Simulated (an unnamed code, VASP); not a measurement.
# Cross-check of SiS2 (1T-SiS2, 1 layer) between VASP and the unnamed code

One calculation is typed for both programs; each brings its own data sets. How far apart do they land? The structure shown is the start of the unnamed-code relaxation below; VASP solves that cell, so the two are compared at the walk's first step.

Main program and level: unnamed code; plane waves, with VASP 6.6.1 beside it; PBE.

### Step 1. Starting point

The cell holds 3 atoms: 2 S and 1 Si. Cell: a = 3.300 Å, b = 3.300 Å, c = 23.789 Å, α = 90.0°, β = 90.0°, γ = 120.0°. Vacuum lies along c.

Structure file:

```cif
data_structure
_symmetry_space_group_name_H-M 'P 1'
_symmetry_Int_Tables_number 1
_cell_length_a 3.3000
_cell_length_b 3.3000
_cell_length_c 23.7889
_cell_angle_alpha 90.000
_cell_angle_beta 90.000
_cell_angle_gamma 120.000
_cell_volume 224.35
loop_
_atom_site_label
_atom_site_type_symbol
_atom_site_fract_x
_atom_site_fract_y
_atom_site_fract_z
_atom_site_occupancy
S1 S 0.66667 0.33333 0.46240 1
S2 S 0.33333 0.66667 0.53760 1
Si3 Si 0.00000 0.00000 0.50000 1
```

### Step 2. The unnamed code: relaxation, PBE

The unnamed code runs on its default PAW (the set named soft_2) files.

The two programs are compared at the cell with which this relaxation starts, whose forces are those of its first step.

input.yaml

```yaml
crystal:
  lattice:
    - [3.3, 0.0, 0.0]
    - [-1.65, 2.8578838325, 0.0]
    - [0.0, 0.0, 23.788854382]
  atoms:
    - { symbol: S, position: [0.6666666667, 0.3333333333, 0.462401418] }
    - { symbol: Si, position: [0.0, 0.0, 0.5] }
    - { symbol: S, position: [0.3333333333, 0.6666666667, 0.537598582] }
kpoints:
  mp_grid: { grid: [12, 12, 1] }
hamiltonian:
  xc: pbe
scf:
  occupations: { method: fermi_dirac, width: 0.05 }
  convergence: { dr2_threshold: 1.0e-08 }
efield:
  axis: 3
  dipole_correction: true
  ramp_position: 0.97
  ramp_width: 0.04
relax:
  f_tol: 0.01
  cell: { fix: [c, alpha, beta] }
output:
  write_potential: true
  write_density: true
  volumetric_format: npy
```

On the command line:

```sh
> dft run input.yaml --threads 4 --pin off --max-ram 8192MiB --backend cpu --events-out ev --progress --plain --runs-dir out
```

Numbers of over 12 decimals in the logs are rounded to 6 here.

Log:

```text
Warning: relax.cell: scf.convergence.dr2_threshold = 1e-8 eV is looser than the 3e-10 eV advised for a relaxation that steers and ends on the stress (1e-10 eV for each atom of the cell: 3). What an SCF threshold leaves in a stress goes as its square root, and in the free energy as the threshold itself, and one threshold admits the most on a small cell: [figures from the program's tests cut] Set scf.convergence.dr2_threshold to 3e-10 eV or tighter. The threshold is an SCF's pass mark: one that does not reach it within its budget of iterations ends unconverged, or closes short of it on a stop that the run arms, and scf.convergence.dr2_threshold's page says what that costs each kind of run
Engine: dft, aarch64-unknown-linux-gnu
Pseudopotentials: kind: paw
Pseudopotential: S, paw, valence charge 6, recommended cutoff 420 eV (normal), S.paw
Pseudopotential: Si, paw, valence charge 4, recommended cutoff 420 eV (normal), Si.paw
Functional definition: PBE
  parameter kappa = 0.804
  parameter beta = 0.066725
  exchange = pbe_x(kappa = kappa, mu = beta*pi^2/3)
  correlation = pbe_c(beta = beta)
Crystal: 3 atoms, lattice volume = 224.353 Å³
Basis set: ecut = 420 eV, 4495 PW (Γ), exchange–correlation on 48×48×320 points (8 copies of the dense FFT grid, shifted against one another)
Bands: 12, of which v1, the nominal top of the filled ones, is band 8 counted from 1 (7 counted from 0)
Symmetry: 6 space group operations
k-points: 19 of 144 (time reversal used)
Non-local potential: S, projectors of the file, l = 0: 2, l = 1: 2, l = 2: 2
Non-local potential: Si, projectors of the file, l = 0: 2, l = 1: 2, l = 2: 2
PAW form: soft (Blöchl's): semilocal exchange-correlation on the pseudo side does not see the compensation charge
PAW one-centre angular grid: S, 110 points (default); XC on 64 Gauss nodes
PAW one-centre angular grid: Si, 110 points (default); XC on 64 Gauss nodes
Initial density: superposition of atomic densities (neutral atoms: chi_scale 0, normalization atom), corrected by the library's trained network
Initial wavefunctions: pseudopotential atomic-orbital guess
Functional: x = pbe(κ = 0.804, μ = 0.219515), c = pbe(β = 0.066725)
SCF iter   1: F=—  HF=-2438.689851 eV  |F-HF|=—  |Δ(HF+E_count)|=         —  Δρ=2.51e-3  dr2=8.92e-3  ethr=1.77e-3  p=0.000 e·Å  D=3.00e-6 V/Å  ΔV_dip=-0.00 eV  dr2_dipole=6.02e-10  V_vac-E_F(+/−)=4.77/4.77 eV  ⟨swp⟩=9.5  Hψ=2265  notcnv=0
efield: sawtooth ramp at fractional position 0.9700 (set: `efield.ramp_position`, or a place that a band, a saddle search or an elastic batch's reference lends), width 0.0400; the density the first Hamiltonian is built on has a dipole p = 0.000 e·Å; the dipole correction subtracts the counter field D = 3.00e-6 V/Å, which shifts the + side's vacuum level by -0.00 eV against the − side's; the planar-averaged density in the ramp window peaks in size at 3.0e-6 e/Å³
preconditioner: auto → none  [insulator: Δε(μ)=1.672 eV  Ē_g=11.965 eV  σ=0.050 eV  W_gap=1.00  n_scr=12 (ndim 8)  ℏωp=9.9 eV  f_vac=0.752  D(μ)=0.00/eV (n_scr^D=0)  ε∞_Penn≈1.7]
SCF iter   2: F=—  HF=-2438.686908 eV  |F-HF|=—  |Δ(HF+E_count)|=   2.94e-3  Δρ=1.05e-3  dr2=1.40e-3  ethr=5.57e-5  p=-0.000 e·Å  D=-1.26e-5 V/Å  ΔV_dip=0.00 eV  dr2_dipole=9.40e-10  V_vac-E_F(+/−)=4.75/4.75 eV  ⟨swp⟩=3.2  Hψ=614  notcnv=0
SCF iter   3: F=—  HF=-2438.687815 eV  |F-HF|=—  |Δ(HF+E_count)|=   9.07e-4  Δρ=3.73e-4  dr2=5.85e-4  ethr=8.75e-6  p=0.000 e·Å  D=1.87e-5 V/Å  ΔV_dip=-0.00 eV  dr2_dipole=7.45e-9  V_vac-E_F(+/−)=4.79/4.79 eV  ⟨swp⟩=2.8  Hψ=473  notcnv=0
SCF iter   4: F=—  HF=-2438.687861 eV  |F-HF|=—  |Δ(HF+E_count)|=   4.65e-5  Δρ=9.01e-5  dr2=1.52e-5  ethr=3.65e-6  p=-0.000 e·Å  D=-2.35e-5 V/Å  ΔV_dip=0.00 eV  dr2_dipole=1.59e-8  V_vac-E_F(+/−)=4.77/4.77 eV  ⟨swp⟩=2.0  Hψ=368  notcnv=0
SCF iter   5: F=—  HF=-2438.687902 eV  |F-HF|=—  |Δ(HF+E_count)|=   4.03e-5  Δρ=2.11e-5  dr2=2.69e-6  ethr=9.50e-8  p=0.000 e·Å  D=1.01e-4 V/Å  ΔV_dip=-0.00 eV  dr2_dipole=2.48e-7  V_vac-E_F(+/−)=4.77/4.77 eV  ⟨swp⟩=2.6  Hψ=438  notcnv=0
SCF iter   6: F=—  HF=-2438.687877 eV  |F-HF|=—  |Δ(HF+E_count)|=   2.47e-5  Δρ=1.73e-5  dr2=5.42e-6  ethr=1.68e-8  p=-0.000 e·Å  D=-1.91e-4 V/Å  ΔV_dip=0.00 eV  dr2_dipole=8.99e-7  V_vac-E_F(+/−)=4.77/4.77 eV  ⟨swp⟩=3.5  Hψ=442  notcnv=0
SCF iter   7: F=—  HF=-2438.687876 eV  |F-HF|=—  |Δ(HF+E_count)|=   9.14e-7  Δρ=5.14e-6  dr2=2.22e-7  ethr=1.68e-8  p=-0.000 e·Å  D=-3.37e-5 V/Å  ΔV_dip=0.00 eV  dr2_dipole=2.92e-8  V_vac-E_F(+/−)=4.77/4.77 eV  ⟨swp⟩=2.0  Hψ=274  notcnv=0
[...]
SCF iter   4: F=—  HF=-2441.597571 eV  |F-HF|=—  |Δ(HF+E_count)|=   1.90e-5  Δρ=1.07e-5  dr2=1.35e-6  ethr=7.63e-9  p=-0.000 e·Å  D=-8.67e-5 V/Å  ΔV_dip=0.00 eV  dr2_dipole=2.66e-7  V_vac-E_F(+/−)=5.76/5.76 eV  ⟨swp⟩=2.2  Hψ=368  notcnv=0
SCF iter   5: F=—  HF=-2441.597570 eV  |F-HF|=—  |Δ(HF+E_count)|=   1.36e-7  Δρ=5.66e-6  dr2=3.46e-7  ethr=7.63e-9  p=0.000 e·Å  D=4.31e-5 V/Å  ΔV_dip=-0.00 eV  dr2_dipole=6.69e-8  V_vac-E_F(+/−)=5.76/5.76 eV  ⟨swp⟩=2.0  Hψ=271  notcnv=0
SCF iter   6: F=—  HF=-2441.597570 eV  |F-HF|=—  |Δ(HF+E_count)|=   3.59e-8  Δρ=2.42e-6  dr2=4.80e-8  ethr=2.16e-9  p=0.000 e·Å  D=1.53e-5 V/Å  ΔV_dip=-0.00 eV  dr2_dipole=9.04e-9  V_vac-E_F(+/−)=5.76/5.76 eV  ⟨swp⟩=1.7  Hψ=247  notcnv=0
SCF iter   7: F=-2441.597570 eV  HF=-2441.597570 eV  |F-HF|=1.27e-9  |Δ(HF+E_count)|=   3.76e-9  Δρ=5.08e-7  dr2=1.58e-9  ethr=6.25e-11  p=0.000 e·Å  D=1.72e-6 V/Å  ΔV_dip=-0.00 eV  dr2_dipole=2.58e-10  V_vac-E_F(+/−)=5.76/5.76 eV  ⟨swp⟩=8.4  Hψ=1655  notcnv=0
SCF 6 converged in 7 iterations: F = -2441.597570 eV  dr2 = 1.58e-9
relax step   6: F+E_penalty+E_count = -2441.59757045 eV  Δ(F+E_penalty+E_count) = -1.287e-4 eV  max|allowed force component| = 1.613e-3 eV/Å  Δτ_max = 0.0002 Å  P = -0.000 GPa  Ω = 224.442 Å³  energy of the carried Pulay correction = -2.351e-6 eV  fix = [c, alpha, beta]  reactions: c -0.002 GPa  (7 SCF iters, accepted)
Initial wavefunctions: pseudopotential atomic-orbital guess (no wavefunctions were taken with the density)
iter 1 solved again at ethr=7.06e-7 eV; its pass at ethr=3.10e-3 eV (dr2=1.13e-4 eV) is discarded
SCF iter   1: F=—  HF=-2441.597580 eV  |F-HF|=—  |Δ(HF+E_count)|=         —  Δρ=9.07e-7  dr2=2.50e-9  ethr=7.06e-7  p=0.000 e·Å  D=1.72e-6 V/Å  ΔV_dip=-0.00 eV  dr2_dipole=2.81e-10  V_vac-E_F(+/−)=5.76/5.76 eV  ⟨swp⟩=3.7  Hψ=3049  notcnv=0
efield: sawtooth ramp at fractional position 0.9700 (set: `efield.ramp_position`, or a place that a band, a saddle search or an elastic batch's reference lends), width 0.0400; the density the first Hamiltonian is built on has a dipole p = 0.000 e·Å; the dipole correction subtracts the counter field D = 1.72e-6 V/Å, which shifts the + side's vacuum level by -0.00 eV against the − side's; the planar-averaged density in the ramp window peaks in size at 4.4e-8 e/Å³
eigensolver tolerance schedule: the retry pair's looser diagonalisation over-reported the residual by 45196.99 of it (diagonalisation noise at an unbounded share of the residual, at the tolerance the schedule requests for it); recorded, not acted on — ethr = c·dr2/N_el stays at c = 1.0e-1
preconditioner: auto → none  [insulator: Δε(μ)=1.407 eV  Ē_g=10.806 eV  σ=0.050 eV  W_gap=1.00  n_scr=12 (ndim 8)  ℏωp=9.9 eV  f_vac=0.717  D(μ)=0.00/eV (n_scr^D=0)  ε∞_Penn≈1.8]
SCF iter   2: F=—  HF=-2441.597572 eV  |F-HF|=—  |Δ(HF+E_count)|=   8.42e-6  Δρ=9.72e-7  dr2=1.28e-8  ethr=1.56e-11  p=-0.000 e·Å  D=-8.93e-6 V/Å  ΔV_dip=0.00 eV  dr2_dipole=2.34e-9  V_vac-E_F(+/−)=5.76/5.76 eV  ⟨swp⟩=16.1  Hψ=2357  notcnv=0
SCF iter   3: F=-2441.597573 eV  HF=-2441.597572 eV  |F-HF|=3.57e-7  |Δ(HF+E_count)|=   8.99e-8  Δρ=4.67e-7  dr2=7.93e-10  ethr=1.56e-11  p=0.000 e·Å  D=5.79e-7 V/Å  ΔV_dip=-0.00 eV  dr2_dipole=6.53e-11  V_vac-E_F(+/−)=5.76/5.76 eV  ⟨swp⟩=7.1  Hψ=1511  notcnv=0
SCF 7 converged in 3 iterations: F = -2441.597573 eV  dr2 = 7.93e-10
relax step   7: F+E_penalty+E_count = -2441.59757253 eV  Δ(F+E_penalty+E_count) = -2.079e-6 eV  max|allowed force component| = 1.622e-3 eV/Å  Δτ_max = 0.0000 Å  P = -0.002 GPa  Ω = 224.442 Å³  fix = [c, alpha, beta]  reactions: c -0.003 GPa  stress off target by 1.11e-3 GPa on what of the cell is left free  SCF on the basis re-selected at this cell (its energy is not comparable with the rows above)  (3 SCF iters)
basis re-selected at this cell: Δ(F+E_penalty+E_count) = -2.079e-6 eV, ΔP = -0.001 GPa vs the last step (what re-selecting the basis moved, of the pressure what is left beyond the Pulay correction that the steps carried, after the strain that the cell walked since its last selection, with what the two solves' SCF thresholds leave and, on support functions, any second-order correction that the steps lacked; it is no m [...]
WARN: The input density's exchange-correlation potential varies sharply where the density is thin. Do not read a vacuum level from v_tot or v_xc, or from such a field of the output density. On a cell that repeats whose density bears no net charge and no dipole along the vacuum's axis use v_es (v_loc + v_h of the components); under efield.dipole_correction with no amplitude use v_es + v_field, which holds any external [...]
SCF converged after 3 iterations
Free energy (F): -2441.597573 eV
Harris-Foulkes:  -2441.597572 eV  (|F-HF|=3.57e-7)
Internal energy: -2441.597572 eV  (E = F + TS)
E sigma→0 (E₀):  -2441.597572 eV
Entropy (-TS):   -0.000000 eV (-0.000 meV/atom)
Fermi energy:    -2.706058 eV
Dipole field:    D = -0.000010 V/Å  (p = -0.000012 e·Å, saw-weighted, corrected)
Work function:   Φ+ = 5.7584 eV   Φ− = 5.7582 eV
Levels:          The Fermi level and band energies are counted from a zero that moves with the ramp; work functions are not
--- Per-component energies (eV) ---
  E_band       = -142.300459
  E_kinetic    = 258.488528
  E_local      = -6664.211249  (includes V_loc(G=0)·N_el)
  E_nonlocal   = 80.384107
  E_hartree    = 3209.461329
  E_xc         = -250.750334
  E_vxc        = -223.577234  (∫ρ·V_xc dr)
  E_paw        = -1713.176551  (= ΣΔE_a)
  E_vpaw       = -12.308164  (= ΣTr[D̂ρ^β])
  E_aug_tail   = 0.000008  (compensation charges beyond the density's cutoff)
  E_efield     = 0.000000  (sawtooth field / dipole correction)
  E_vefield    = 0.000037  (∫n·V_field dr)
  E_ewald      = 2638.206590
  E_smearing   = -0.000000  (= −TS)
  E_closure    = -0.000000  (closes the sum)
  Σ components = -2441.597573   (vs F -2441.597573, Δ=0.00e0)
--- Forces (eV/Å), atoms counted from 1 ---
  atom   1  S      0.00000000     0.00000000     0.00159112
  atom   2  Si     0.00000000    -0.00000000     0.00003410
  atom   3  S      0.00000000    -0.00000000    -0.00162020
  max |Σ_I F_I| component: 5.02e-6 eV/Å
--- Stress (GPa, compression-positive) ---
       -0.001114      -0.000000       0.000000
        0.000000      -0.001114       0.000000
        0.000000       0.000000      -0.003011
  P = ⅓ Tr σ = -0.0017 GPa (-0.017 kbar)
--- Band table (eV; the first three rows and the last of 19) ---
  k-point 0: bands = [... 4 lower, -3.8609, -3.8609, -3.8021, -3.8021, 0.4087, 1.1125, 1.7746, 1.7746]
  k-point 1: bands = [... 4 lower, -4.4604, -4.3977, -4.0061, -3.4838, 0.6973, 1.4829, 1.9103, 1.9766]
  k-point 2: bands = [... 4 lower, -5.0201, -4.9435, -4.3700, -3.4347, 0.2358, 2.0173, 2.5172, 2.7903]
  k-point 18: bands = [... 4 lower, -8.2014, -7.7221, -4.4466, -4.4466, -0.2643, 3.1282, 3.1282, 4.4241]
--- Relaxed structure (6 steps of the walk, 6 accepted, 1 SCFs on fresh bases) ---
  F+E_penalty+E_count = -2441.59757253 eV   max|allowed force component| = 1.622e-3 eV/Å   (the final SCF, on the basis selected at the relaxed cell)
  cell:  # Å, volume = 224.4417 Å³
    - [3.300652, 0, 0]
    - [-1.650326, 2.858448, 0]
    - [0, 0, 23.788854382]
  atoms:
    - { symbol: S, position: [0.666667, 0.333333, 0.444354] }
    - { symbol: Si, position: [0, 0, 0.500000] }
    - { symbol: S, position: [0.333333, 0.666667, 0.555646] }
```

Wall time 7.6 s (4 threads of Arm Neoverse V2, shared host); peak memory 0.45 GiB.

[end of part 1 of 2]

[Lines on the potential files, build, host, timing and source positions are cut from VASP's logs without a mark.]

[Logs are printed without paths, hosts, clocks, repeated set-up lines and the standing remarks that a program may print on its own settings, such as how far it seeks lower states.]

[Hosts, paths, dates, database ids (printed as entryN), source tags and the programs' standing remarks are cut or masked in the printed files.]

[VASP runs that did not converge can be left out without a line of their own.]
